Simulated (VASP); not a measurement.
Level of theory: PBEsol GGA, VASP's PBE PAW potentials (set 64) (plane waves; VASP).

VASP input:

INCAR:
```
SYSTEM  =  CeIn3
ENCUT  =  300   ! plane-wave cut-off (eV)
LWAVE  =  .False.
LASPH  =  .True.   ! aspherical one-centre terms
ISPIN  =  2   ! spin-polarised
ALGO  =  Normal   ! blocked Davidson
PREC  =  Accurate
MAGMOM  =  1.0 0.0 0.0 0.0
EDIFF  =  1E-6   ! SCF stop (eV)
GGA  =  PS   ! PBEsol
LORBIT  =  11   ! lm-projected
LREAL  =  .False.
ISMEAR  =  -1   ! Fermi-Dirac
NELM  =  100   ! most electronic steps
ISIF  =  2
LMAXMIX  =  6   ! l cut-off of mixed one-centre charges
LCHARG  =  .False.
SIGMA  =  0.1   ! width (eV)
```

File KPOINTS:
```
Automatic mesh
0
Gamma
5 5 5
0 0 0
```

File POSCAR:
```
CeIn3
4.690740
  1.0000000000   0.0000000000   0.0000000000
  0.0000000000   1.0000000000   0.0000000000
  0.0000000000   0.0000000000   1.0000000000
Ce In
1 3
Cartesian
  0.0000000000   0.0000000000   0.0000000000
  0.0000000000   0.5000000000   0.5000000000
  0.5000000000   0.0000000000   0.5000000000
  0.5000000000   0.5000000000   0.0000000000
```

POTCAR, in this order: Ce In_d (PBE.64 set). Program: vasp_std.

The resulting files:

### OSZICAR
```
       N       E                     dE             d eps       ncg     rms          rms(c)
DAV:   1     0.429693202634E+03    0.42969E+03   -0.17018E+04  1240   0.157E+03
DAV:   2     0.526575574949E+02   -0.37704E+03   -0.36526E+03  1247   0.377E+02
DAV:   3    -0.135824940615E+02   -0.66240E+02   -0.64842E+02  1687   0.172E+02
DAV:   4    -0.176246215563E+02   -0.40421E+01   -0.37455E+01  1610   0.432E+01
DAV:   5    -0.179016346570E+02   -0.27701E+00   -0.27666E+00  2273   0.795E+00    0.679E+00
DAV:   6    -0.174658369995E+02    0.43580E+00   -0.18158E+00  1708   0.118E+01    0.380E+00
DAV:   7    -0.178143499773E+02   -0.34851E+00   -0.38054E+00  1718   0.642E+00    0.100E+01
DAV:   8    -0.173654875137E+02    0.44886E+00   -0.32190E+00  1746   0.668E+00    0.159E+00
DAV:   9    -0.173837581719E+02   -0.18271E-01   -0.28948E-01  1817   0.180E+00    0.106E+00
DAV:  10    -0.173751445782E+02    0.86136E-02   -0.41663E-02  2084   0.935E-01    0.178E-01
DAV:  11    -0.173761175355E+02   -0.97296E-03   -0.78309E-03  1983   0.303E-01    0.362E-01
DAV:  12    -0.173756876178E+02    0.42992E-03   -0.16807E-03  2092   0.157E-01    0.241E-01
DAV:  13    -0.173754744356E+02    0.21318E-03   -0.88146E-04  1906   0.906E-02    0.702E-02
DAV:  14    -0.173754553683E+02    0.19067E-04   -0.15223E-04  1758   0.357E-02    0.237E-02
DAV:  15    -0.173754626185E+02   -0.72502E-05   -0.37336E-05  1478   0.128E-02    0.118E-02
DAV:  16    -0.173754636232E+02   -0.10046E-05   -0.19936E-05  1142   0.710E-03    0.447E-03
DAV:  17    -0.173754646962E+02   -0.10730E-05   -0.12248E-05   880   0.451E-03    0.200E-03
DAV:  18    -0.173754662767E+02   -0.15805E-05   -0.16216E-05   788   0.365E-03    0.467E-04
DAV:  19    -0.173754670628E+02   -0.78616E-06   -0.76611E-06   753   0.291E-03
   1 F= -.17375467E+02 E0= -.17270997E+02  d E =-.208940E+00  mag=     0.6234
```

OUTCAR:
```
------------------------ aborting loop because EDIFF is reached ----------------------------------------
  FORCE on cell =-STRESS in cart. coord.  units (eV):
  Direction    XX          YY          ZZ          XY          YZ          ZX
  --------------------------------------------------------------------------------------
  Total       -1.8799253     -1.8799253     -1.8799253     -0.0000000     -0.0000000      0.0000000
  in kB      -29.1828086    -29.1828086    -29.1828086     -0.0000000     -0.0000000      0.0000000
  external PRESSURE =     -29.1828086 kB  Pullay stress =       0.0000000 kB
  volume of cell :      103.21
      direct lattice vectors                 reciprocal lattice vectors
     4.690740000  0.000000000  0.000000000     0.213185979  0.000000000  0.000000000
     0.000000000  4.690740000  0.000000000     0.000000000  0.213185979  0.000000000
     0.000000000  0.000000000  4.690740000     0.000000000  0.000000000  0.213185979
 POSITION                                       TOTAL-FORCE (eV/Angst)
 -----------------------------------------------------------------------------------
      0.00000      0.00000      0.00000         0.000000      0.000000      0.000000
      0.00000      2.34537      2.34537         0.000000      0.000000      0.000000
      2.34537      0.00000      2.34537         0.000000      0.000000      0.000000
      2.34537      2.34537      0.00000         0.000000      0.000000      0.000000
 -----------------------------------------------------------------------------------
    total drift:                                0.000000      0.000000      0.000000
  FREE ENERGIE OF THE ION-ELECTRON SYSTEM (eV)
  ---------------------------------------------------
  free  energy   TOTEN  =       -17.3754670628 eV

  energy  without entropy=      -17.1665268149  energy(sigma->0) =      -17.27099694

 total charge

# of ion       s       p       d       f       tot
--------------------------------------------------
    1        1.984   5.678   0.936   0.984   9.581
    2        0.934   0.642   9.835   0.000  11.411
    3        0.934   0.642   9.835   0.000  11.411
    4        0.934   0.642   9.835   0.000  11.411
--------------------------------------------------
tot          4.787   7.604  30.440   0.984  43.814

 magnetization (x)

# of ion       s       p       d       f       tot
--------------------------------------------------
    1       -0.002  -0.002   0.018   0.571   0.586
    2       -0.004   0.002   0.000   0.000  -0.002
    3       -0.004   0.002   0.000   0.000  -0.002
    4       -0.004   0.002   0.000   0.000  -0.002
--------------------------------------------------
tot         -0.013   0.004   0.019   0.571   0.581
```
(Selected blocks of OUTCAR.)

File OUTCAR:
```
 val. band max:        7.7912086324   @ k =   0.2000   0.0000   0.0000

 cond. band min:       7.8389759526   @ k =   0.4000   0.2000   0.0000


 Fermi energy:         7.8155605870

 spin component 1

 k-point     1 :       0.0000    0.0000    0.0000
  band No.  band energies     occupation
      1     -26.8067      1.00000
      2      -9.5912      1.00000
      3      -9.5912      1.00000
      4      -9.5912      1.00000
      5      -6.5266      1.00000
      6      -6.5266      1.00000
      7      -6.5266      1.00000
      8      -6.5194      1.00000
      9      -6.3553      1.00000
     10      -6.3553      1.00000
     11      -6.2375      1.00000
     12      -6.2375      1.00000
     13      -6.2375      1.00000
     14      -6.1486      1.00000
     15      -6.1486      1.00000
     16      -6.0032      1.00000
     17      -5.9839      1.00000
     18      -5.9839      1.00000
     19      -5.9839      1.00000
     20      -0.7669      1.00000
     21       4.9715      1.00000
     22       4.9715      1.00000
     23       6.7437      0.99998
     24       6.7437      0.99998
     25       6.7437      0.99998
     26       7.9070      0.28608
     27       7.9070      0.28608
     28       7.9070      0.28608
     29       8.2289      0.01577
     30       8.4677      0.00147
     31       8.4677      0.00147

 k-point     2 :       0.2000    0.0000    0.0000
  band No.  band energies     occupation
      1     -26.8054      1.00000
      2      -9.6483      1.00000
      3      -9.6023      1.00000
      4      -9.6023      1.00000
      5      -6.5162      1.00000
      6      -6.4787      1.00000
      7      -6.4753      1.00000
      8      -6.4753      1.00000
      9      -6.3389      1.00000
     10      -6.3232      1.00000
     11      -6.2477      1.00000
     12      -6.2164      1.00000
     13      -6.2164      1.00000
     14      -6.1721      1.00000
     15      -6.1484      1.00000
...
```

At this cut-off the stress carries a Pulay error, which pulls relaxed volumes low. Unless said otherwise, spin-orbit coupling is left out, though it shifts the bands of the heavy elements here.

The structure comes from a measured CeIn3 entry (Pm-3m) of the Crystallography Open Database, whose conditions weren't checked. The cell was not relaxed at this level. With one Ce atom per cell, only ferromagnetic order was possible here, whereas CeIn3 is antiferromagnetic at low temperature. No Hubbard U was put on the Ce 4f shell, so the energy and moment are those of a ferromagnetic model state. VASP warned that the highest band is occupied, so more bands are needed.
